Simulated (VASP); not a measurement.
# LuGaAs2 (CuAu-ordered zincblende type (invented)) (P-4m2) in VASP: a series of runs

The runs below take LuGaAs2 (CuAu-ordered zincblende type (invented)) through single point, relaxation of cell and atoms, with PBEsol.

Everything below comes from runs of VASP 6.6.1. Logs are shortened: lines on timing, memory, paths and dates and some standing lists are left out, and cuts for length are marked.

## Step 1: The cell of the first run

It takes space group P-4m2 (No. 115, tetragonal). Conventional cell: a = 4.176 Å, b = 4.176 Å, c = 6.153 Å, α = 90.00°, β = 90.00°, γ = 90.00°. Ga (site symmetry -4m2) has 4 As at 2.50 Å within 3.3 Å. Lu (site symmetry -4m2) has 4 As at 2.70 Å within 3.6 Å. Within 3.3 Å of As (site symmetry 2mm) lie 2 Ga at 2.50 Å and 2 Lu at 2.70 Å.

## Step 2: Single point, PBEsol

INCAR

```
PREC = Accurate
ENCUT = 520
EDIFF = 1E-7
ISMEAR = 0
SIGMA = 0.1
LREAL = False
LASPH = True
NELM = 100
ALGO = Normal
ISIF = 2
LWAVE = False
LCHARG = False
GGA = PS
NBANDS = 32
```

KPOINTS

```
regular mesh
0
Gamma
  4 4 4
```

POSCAR

```
LuGaAs2
1.0
    4.1762038476      0.0000000000      0.0000000000
    0.0000000000      4.1762038476      0.0000000000
    0.0000000000      0.0000000000      6.1525354785
Ga Lu As
1 1 2
Direct
    0.0000000000      0.0000000000      0.0000000000
    0.5000000000      0.5000000000      0.5000000000
    0.0000000000      0.5000000000      0.2228146584
    0.5000000000      0.0000000000      0.7771853416
```

Potentials or basis: VASP PAW PBE potentials, release 64 (Ga_d, Lu, As).

On the command line:

```sh
> cat potpaw_PBE.64/Ga_d/POTCAR potpaw_PBE.64/Lu/POTCAR potpaw_PBE.64/As/POTCAR > POTCAR
> mpirun -np 1 vasp_std > vasp.out
```

OUTCAR:

```text
PREC = Accurate
   ENCUT = 520
   EDIFF = 1E-7
   ISMEAR = 0
   LREAL = False
   LASPH = True
   NELM = 100
   ISIF = 2
   GGA = PS

 ion  position               nearest neighbor table
   1  0.000  0.000  0.000-   3 2.50   4 2.50   3 2.50   4 2.50
   2  0.500  0.500  0.500-   3 2.70   4 2.70   4 2.70   3 2.70
   3  0.000  0.500  0.223-   1 2.50   1 2.50   2 2.70   2 2.70
   4  0.500  0.000  0.777-   1 2.50   1 2.50   2 2.70   2 2.70

  LATTYP: Found a simple tetragonal cell.
 ALAT       =     4.1762038476
 C/A-ratio  =     1.4732363896

  Lattice vectors:

 A1 = (   4.1762038476,   0.0000000000,   0.0000000000)
 A2 = (   0.0000000000,   4.1762038476,   0.0000000000)
 A3 = (   0.0000000000,   0.0000000000,   6.1525354785)

Analysis of symmetry for initial positions (statically):
=====================================================================
 Subroutine PRICEL returns:
 Original cell was already a primitive cell.

 Routine SETGRP: Setting up the symmetry group for a
 simple tetragonal supercell.

 Subroutine GETGRP returns: Found  8 space group operations
 (whereof  8 operations were pure point group operations)
 out of a pool of 16 trial point group operations.

The static configuration has the point symmetry D_2d.

Analysis of symmetry for dynamics (positions and initial velocities):
=====================================================================
 Subroutine PRICEL returns:
 Original cell was already a primitive cell.

 Routine SETGRP: Setting up the symmetry group for a
 simple tetragonal supercell.

 Subroutine GETGRP returns: Found  8 space group operations
 (whereof  8 operations were pure point group operations)
 out of a pool of 16 trial point group operations.

The dynamic configuration has the point symmetry D_2d.

 Subroutine INISYM returns: Found  8 space group operations
 (whereof  8 operations are pure point group operations),
 and found     1 'primitive' translations

----------------------------------------------------------------------------------------

                                     Primitive cell

  volume of cell :     107.3044

  direct lattice vectors                    reciprocal lattice vectors
     4.176203848  0.000000000  0.000000000     0.239451913  0.000000000  0.000000000
     0.000000000  4.176203848  0.000000000     0.000000000  0.239451913  0.000000000
     0.000000000  0.000000000  6.152535478     0.000000000  0.000000000  0.162534617

  length of vectors
     4.176203848  4.176203848  6.152535478     0.239451913  0.239451913  0.162534617

  position of ions in fractional coordinates (direct lattice)
     0.000000000  0.000000000  0.000000000
     0.500000000  0.500000000  0.500000000
     0.000000000  0.500000000  0.222814658
     0.500000000  0.000000000  0.777185342

  ion indices of the primitive-cell ions
   primitive index   ion index
                 1           1
                 2           2
                 3           3
                 4           4

----------------------------------------------------------------------------------------

 KPOINTS: regular mesh

Automatic generation of k-mesh.
 Grid dimensions read from file:
 generate k-points for:    4    4    4

 Generating k-lattice:

  Cartesian coordinates                     Fractional coordinates (reciprocal lattice)
     0.059862978  0.000000000  0.000000000     0.250000000  0.000000000  0.000000000
     0.000000000  0.059862978  0.000000000     0.000000000  0.250000000  0.000000000
     0.000000000  0.000000000  0.040633654     0.000000000  0.000000000  0.250000000

  Length of vectors
     0.059862978  0.059862978  0.040633654

  Shift w.r.t. Gamma in fractional coordinates (k-lattice)
     0.000000000  0.000000000  0.000000000

 Subroutine IBZKPT returns following result:
 ===========================================

 Found     18 irreducible k-points:

 Following reciprocal coordinates:
            Coordinates               Weight
  0.000000  0.000000  0.000000      1.000000
  0.250000  0.000000  0.000000      4.000000
  0.500000  0.000000  0.000000      2.000000
  0.250000  0.250000  0.000000      4.000000
  0.500000  0.250000  0.000000      4.000000
  0.500000  0.500000  0.000000      1.000000
[... 10 lines left out ...]
  0.500000  0.250000  0.500000      4.000000
  0.500000  0.500000  0.500000      1.000000
   k-points           NKPTS =     18   k-points in BZ     NKDIM =     18   number of bands    NBANDS=     32
   number of dos      NEDOS =    301   number of ions     NIONS =      4
   total plane-waves  NPLWV =  49152
   dimension x,y,z NGX =    32 NGY =   32 NGZ =   48
   dimension x,y,z NGXF=    64 NGYF=   64 NGZF=   96
   ions per type =               1   1   2
   NGX,Y,Z   is equivalent  to a cutoff of  12.74, 12.74, 12.97 a.u.
   NGXF,Y,Z  is equivalent  to a cutoff of  25.48, 25.48, 25.94 a.u.
 SYSTEM =  unknown system
   PREC   = accura    normal or accurate (medium, high low for compatibility)
   ISTART =      0    job   : 0-new  1-cont  2-samecut
   ICHARG =      2    charge: 1-file 2-atom 10-const
   ISPIN  =      1    spin polarized calculation?
   LNONCOLLINEAR =      F non collinear calculations
   LSORBIT =      F    spin-orbit coupling
   LASPH  =      T    aspherical Exc in radial PAW
   ENCUT  =  520.0 eV  38.22 Ry    6.18 a.u.   7.76  7.76 11.44*2*pi/ulx,y,z
   NELM   =    100;   NELMIN=  2; NELMDL= -5     # of ELM steps
   EDIFF  = 0.1E-06   stopping-criterion for ELM
   LREAL  =      F    real-space projection
   EDIFFG = 0.1E-05   stopping-criterion for IOM
   NSW    =      0    number of steps for IOM
   IBRION =     -1    ionic relax: 0-MD 1-quasi-New 2-CG
   NFREE  =      0    steps in history (QN), initial steepest desc. (CG)
   ISIF   =      2    stress and relaxation
   ISYM   =      2    0-nonsym 1-usesym 2-fastsym
   POTIM  = 0.5000    time-step for ionic-motion
   TEBEG  =    0.0;   TEEND  =   0.0 temperature during run
   PSTRESS=    0.0 pullay stress
   NELECT =      48.0000    total number of electrons
   NUPDOWN=      -1.0000    fix difference up-down
   EMIN   =  10.00;   EMAX   =-10.00  energy-range for DOS
   EFERMI =   0.00;   METHOD = LEGACY
   ISMEAR =     0;   SIGMA  =   0.10  broadening in eV -4-tet -1-fermi 0-gaus
   EFERMI_NEDOS =   21; number of points for ismear=-14 and -15
   IALGO  =     38    algorithm
   IMIX   =      4    mixing-type and parameters
     AMIX     =   0.40;   BMIX     =  1.00
     AMIX_MAG =   1.60;   BMIX_MAG =  1.00
  volume/ion in A,a.u.               =      26.83       181.03
  Fermi-wavevector in a.u.,A,eV,Ry     =   1.252034  2.366001 21.328340  1.567589
  Thomas-Fermi vector in A             =   2.385953
   LORBIT       =      0    0 simple, 1 ext, 2 COOP (PROOUT), +10 PAW based schemes
   GGA     = PS    functional components
   LHFCALC =     F    Hartree Fock is set to
   AEXX    =    0.0000 exact exchange contribution
   IVDW    =     0    specifies the selected vdW correction
   LEPSILON=     F    determine dielectric tensor
   LRPA    =     F    only Hartree local field effects (RPA)
 non-spin polarized calculation
 Gauss-broadening in eV      SIGMA  =   0.10
  energy-cutoff  :      520.00
  volume of cell :      107.30
 maximum number of plane-waves:      2912
 NGX is ok and might be reduce to    32
   NGX = 15   NGY = 15   NGZ = 23

 number of electron      47.9999986 magnetization

 Free energy of the ion-electron system (eV)
  ---------------------------------------------------
  ext. energy  EPLUGINS =         0.00000000
  ---------------------------------------------------
  free energy    TOTEN  =       -20.25594240 eV

  energy without entropy =      -20.25399130  energy(sigma->0) =      -20.25496685

 E-fermi :   2.2545     XC(G=0):  -9.4556

 val. band max:        2.1867015027   @ k =   0.0000   0.0000   0.5000
 cond. band min:       2.2848100040   @ k =   0.0000   0.0000   0.0000
 fundamental gap:      0.0981085013
 Fermi energy:         2.2545038085

 k-point     1 :       0.0000    0.0000    0.0000
  band No.  band energies     occupation
      1     -53.6258      2.00000
      2     -24.3548      2.00000
      3     -24.3548      2.00000
      4     -24.2530      2.00000
      5     -12.3835      2.00000
      6     -12.3416      2.00000
[... 24 lines left out ...]
     31       7.9983      0.00000
     32       7.9983      0.00000

 k-point     2 :       0.2500    0.0000    0.0000
  band No.  band energies     occupation
      1     -53.6254      2.00000
      2     -24.3797      2.00000
      3     -24.3533      2.00000
      4     -24.2488      2.00000
      5     -12.3786      2.00000
      6     -12.3501      2.00000
[... 24 lines left out ...]
     31       7.5588      0.00000
     32       8.1678      0.00000

 k-point     3 :       0.5000    0.0000    0.0000
  band No.  band energies     occupation
      1     -53.6251      2.00000
      2     -24.4040      2.00000
      3     -24.3518      2.00000
      4     -24.2449      2.00000
      5     -12.3795      2.00000
      6     -12.3531      2.00000
[... 24 lines left out ...]
     31       7.8226      0.00000
     32       8.2429      0.00000

 k-point     4 :       0.2500    0.2500    0.0000
  band No.  band energies     occupation
      1     -53.6251      2.00000
      2     -24.3780      2.00000
      3     -24.3779      2.00000
      4     -24.2446      2.00000
      5     -12.3759      2.00000
      6     -12.3612      2.00000
[... 24 lines left out ...]
     31       8.0278      0.00000
     32       8.4644      0.00000

 k-point     5 :       0.5000    0.2500    0.0000
  band No.  band energies     occupation
      1     -53.6247      2.00000
      2     -24.4021      2.00000
      3     -24.3763      2.00000
      4     -24.2408      2.00000
      5     -12.3785      2.00000
      6     -12.3666      2.00000
[... 374 lines left out ...]
     31       7.5716      0.00000
     32       7.9509      0.00000

 k-point    16 :       0.2500    0.2500    0.5000
  band No.  band energies     occupation
      1     -53.6251      2.00000
      2     -24.3780      2.00000
      3     -24.3779      2.00000
      4     -24.2449      2.00000
      5     -12.3773      2.00000
      6     -12.3607      2.00000
[... 24 lines left out ...]
     31       7.6523      0.00000
     32       8.4376      0.00000

 k-point    17 :       0.5000    0.2500    0.5000
  band No.  band energies     occupation
      1     -53.6247      2.00000
      2     -24.4021      2.00000
      3     -24.3762      2.00000
      4     -24.2411      2.00000
      5     -12.3791      2.00000
      6     -12.3665      2.00000
[... 24 lines left out ...]
     31       8.2649      0.00000
     32       8.3642      0.00000

 k-point    18 :       0.5000    0.5000    0.5000
  band No.  band energies     occupation
      1     -53.6244      2.00000
      2     -24.4002      2.00000
      3     -24.4002      2.00000
      4     -24.2373      2.00000
      5     -12.3773      2.00000
      6     -12.3773      2.00000
[... 24 lines left out ...]
     31       7.9808      0.00000
     32       7.9808      0.00000

------------------------ aborting loop because EDIFF is reached ----------------------------------------

  FORCE on cell =-STRESS in cart. coord.  units (eV):
  Direction    XX          YY          ZZ          XY          YZ          ZX
  --------------------------------------------------------------------------------------
  -------------------------------------------------------------------------------------
  Total        0.2129340      0.2129340      0.3081180      0.0000000      0.0000000      0.0000000
  in kB        3.1793480      3.1793480      4.6005535      0.0000000      0.0000000      0.0000000
  external PRESSURE =       3.6530832 kB  Pullay stress =       0.0000000 kB

 VOLUME and BASIS-vectors are now :
 -----------------------------------------------------------------------------
  energy-cutoff  :      520.00
  volume of cell :      107.30
      direct lattice vectors                 reciprocal lattice vectors
     4.176203848  0.000000000  0.000000000     0.239451913  0.000000000  0.000000000
     0.000000000  4.176203848  0.000000000     0.000000000  0.239451913  0.000000000
     0.000000000  0.000000000  6.152535478     0.000000000  0.000000000  0.162534617

 POSITION                                       TOTAL-FORCE (eV/Angst)
 -----------------------------------------------------------------------------------
      0.00000      0.00000      0.00000        -0.000000     -0.000000      0.000000
      2.08810      2.08810      3.07627        -0.000000      0.000000      0.000000
      0.00000      2.08810      1.37088        -0.000000     -0.000000     -0.053808
      2.08810      0.00000      4.78166         0.000000     -0.000000      0.053808
 -----------------------------------------------------------------------------------
    total drift:                                0.000000      0.000000     -0.000000

  FREE ENERGIE OF THE ION-ELECTRON SYSTEM (eV)
  ---------------------------------------------------
  free  energy   TOTEN  =       -20.2559424010 eV

  energy  without entropy=      -20.2539912980  energy(sigma->0) =      -20.25496685
```

It took 60 s on 1 thread of Intel Xeon Platinum 8259CL at 2.50GHz (Skylake/Cascade Lake), shared host; peak memory 0.26 GiB.

Results:

| Property | Result |
| --- | --- |
| Free energy | -20.2559 eV |
| Pressure | 0.4 GPa |
| Largest force | 0.054 eV/Å |
| Band gap on the k mesh | 0.10 eV (least direct gap 0.65 eV) |

Forces on the atoms (eV/Å):
```
Ga   0.000  0.000  0.000
Lu   0.000  0.000  0.000
As   0.000  0.000 -0.054
As   0.000  0.000  0.054
```

Caveat: semilocal functionals underestimate gaps, and a narrow one can read as zero; the PAW data sets were made with another functional, which shifts forces and pressure a little; spin-orbit coupling is left out, which moves the levels of the heavy elements.

[end of part 1 of 2]
